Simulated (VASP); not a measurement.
Computed with TPSS meta-GGA, VASP's PBE PAW potentials (set 64) (plane waves; VASP 6.6.1).

A VASP calculation is set up with these files.

### KPOINTS
```
Automatic mesh
0
Gamma
9 9 9
0 0 0
```

INCAR:
```
SYSTEM = Yb
PREC = Accurate
ENCUT = 520
EDIFF = 1E-7
NELM = 100
ALGO = Normal
LREAL = .FALSE.
LASPH = .TRUE.
ISMEAR = 0
SIGMA = 0.05
METAGGA = TPSS
LMIXTAU = .TRUE.
LMAXMIX = 6
LWAVE = .FALSE.
LCHARG = .FALSE.
ISIF = 2
```

File POSCAR:
```
Yb
3.8407450
  0.0000000000   0.7071067095   0.7071067095
  0.7071067095   0.0000000000   0.7071067095
  0.7071067095   0.7071067095   0.0000000000
Yb
1
Cart
  0.0000000000   0.0000000000   0.0000000000
```

POTCAR, in this order: Yb_2 (PBE.64 set). Program: vasp_std.

The Yb_2 potential treats Yb as divalent, with its filled 4f shell frozen in the core, so the 4f levels are missing from the bands.

### Question
What does the run give for the energy per atom (σ→0)?

### Answer

| Quantity | Value |
|---|---|
| energy per atom (σ→0) | -3.494 eV/atom |

OSZICAR:
```
...
DAV:  10    -0.349503036784E+01   -0.10213E-02   -0.86582E-04   576   0.288E-01    0.106E-01
DAV:  11    -0.349360668122E+01    0.14237E-02   -0.11322E-03   584   0.294E-01    0.662E-02
DAV:  12    -0.349430335905E+01   -0.69668E-03   -0.71808E-04   584   0.125E-01    0.261E-02
DAV:  13    -0.349440863445E+01   -0.10528E-03   -0.13252E-04   560   0.416E-02    0.677E-03
DAV:  14    -0.349441104474E+01   -0.24103E-05   -0.10796E-05   672   0.276E-02    0.539E-03
DAV:  15    -0.349441192649E+01   -0.88175E-06   -0.15413E-06   648   0.951E-03    0.265E-03
DAV:  16    -0.349441194507E+01   -0.18587E-07   -0.18349E-07   736   0.265E-03
   1 F= -.34944119E+01 E0= -.34943484E+01  d E =-.127162E-03
```

The crystal is elemental Yb in the fcc structure. This cell is one point of a volume scan, at 1.03 of the reference volume.
